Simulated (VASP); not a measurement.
Level of theory: optB86b-vdW, VASP's PBE PAW potentials (set 64) (plane waves; VASP).

The input files of a VASP run:

POSCAR:
```
AlB2
1
    1.4970540774    -2.5929732658     0.0000000000
    1.4970540774     2.5929732658    -0.0000000000
   -0.0000000000     0.0000000000     3.2763819322
Al B
1 2
Direct
  0.0000000000   0.0000000000   0.0000000000
  0.3333330000   0.6666670000   0.5000000000
  0.6666670000   0.3333330000   0.5000000000
```

### INCAR
```
SYSTEM  =  AlB2
PREC  =  Accurate; ENCUT  =  520; LREAL  =  F
LASPH  =  T
EDIFF  =  1E-6; NELM  =  100; ALGO  =  Normal
ISMEAR  =  1; SIGMA  =  0.1
GGA  =  MK; LUSE_VDW  =  T; AGGAC  =  0.0
PARAM1  =  0.1234; PARAM2  =  1.0
IBRION  =  2; NSW  =  60; ISIF  =  3
EDIFFG  =  -0.02
LWAVE  =  F; LCHARG  =  F
```

**KPOINTS**
```
Automatic mesh
0
Gamma
11 11 8
0 0 0
```

POTCAR, in this order: Al B (PBE.64 set). Program: vasp_std.

Q: Predict the energy per atom (σ→0), volume per atom, band gap (on the k-mesh).

A: 
energy per atom (σ→0): -478.1 kJ/mol-atom
band gap (on the k-mesh): none (metal, semimetal or under 0.01 eV)
volume per atom: 8.58 Å³/atom

File OSZICAR:
```
...
DAV:   4    -0.148658475370E+02    0.25227E-07   -0.11132E-06   928   0.706E-03
   3 F= -.14865848E+02 E0= -.14865629E+02  d E =-.193403E-02
       N       E                     dE             d eps       ncg     rms          rms(c)
DAV:   1    -0.148659783658E+02   -0.13080E-03   -0.19552E-03  1776   0.390E-01    0.305E-02
DAV:   2    -0.148659385397E+02    0.39826E-04   -0.10130E-04  1696   0.689E-02    0.158E-02
DAV:   3    -0.148659317329E+02    0.68068E-05   -0.35581E-05  1592   0.368E-02    0.476E-03
DAV:   4    -0.148659316289E+02    0.10396E-06   -0.11361E-06   920   0.909E-03
   4 F= -.14865932E+02 E0= -.14865703E+02  d E =-.840919E-04
```

The compound is AlB2 in the AlB2 type structure. This run relaxes it. Symmetry was kept, so distortions that lower it aren't found. The start is the result of an earlier pass. The electron count is odd and the run is not spin-polarised, which forces a metal.
